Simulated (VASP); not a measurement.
VASP runs on LaB$_{6}$ (space group Pm-3m) share one base input (PBE GGA, plane waves, VASP's PBE PAW potentials (set 64)) and change the settings named in each case.

**POSCAR**
```
LaB6
4.1862460
  1.0000000000   0.0000000000   0.0000000000
  0.0000000000   1.0000000000   0.0000000000
  0.0000000000   0.0000000000   1.0000000000
La B
1 6
Cart
  0.0000000000   0.0000000000   0.0000000000
  0.8001200000   0.5000000000   0.5000000000
  0.1998800000   0.5000000000   0.5000000000
  0.5000000000   0.8001200000   0.5000000000
  0.5000000000   0.1998800000   0.5000000000
  0.5000000000   0.5000000000   0.8001200000
  0.5000000000   0.5000000000   0.1998800000
```

### INCAR
```
# general
SYSTEM  = LaB6
PREC    = Accurate
ENCUT   = 400
LREAL   = F
LASPH   = T

# electronic loop
EDIFF   = 1E-6
NELM    = 100
ALGO    = Normal
LMAXMIX = 6

# smearing
ISMEAR  = 0
SIGMA   = 0.136

# functional
GGA     = PE

# ions
ISIF    = 2

# output
LWAVE   = F
LCHARG  = F
```

### KPOINTS
```
Automatic mesh
0
Gamma
7 7 7
0 0 0
```

POTCAR, in this order: La B (PBE.64 set). Program: vasp_std.

```
change                                                                                                                                                                          E(σ→0) (eV/atom)  pressure (GPa)  largest force (eV/Å)  −TS (eV)
------------------------------------------------------------------------------------------------------------------------------------------------------------------------------  ----------------  --------------  --------------------  --------
base run                                                                                                                                                                                 -7.0006           -3.77                 0.039   -0.0178
GGA removed, POTCAR La B (LDA.64 set)                                                                                                                                                    -7.7445          -10.65                 0.204   -0.0178
GGA_COMPAT = .FALSE., LNONCOLLINEAR = .TRUE., LSORBIT = .TRUE., MAGMOM = 0.0 0.0 0.0 0.0 0.0 0.0 0.0 0.0 0.0 0.0 0.0 0.0 0.0 0.0 0.0 0.0 0.0 0.0 0.0 0.0 0.0, program vasp_ncl           -7.0415           -3.79                 0.041   -0.0179
KPOINTS 5×5×5 Γ-centred mesh                                                                                                                                                             -7.0001           -3.84                 0.048   -0.0211
```
 Energies of different potentials or functionals have different zeros.  At this cut-off the pressure may carry a Pulay error.

The structure comes from a computed database's LaB6 entry; how it stands against other phases isn't given here. The cell was not relaxed at this level, its lattice was scaled by up to 2.5 %. The electron count is odd and the run is not spin-polarised, which forces a metal.
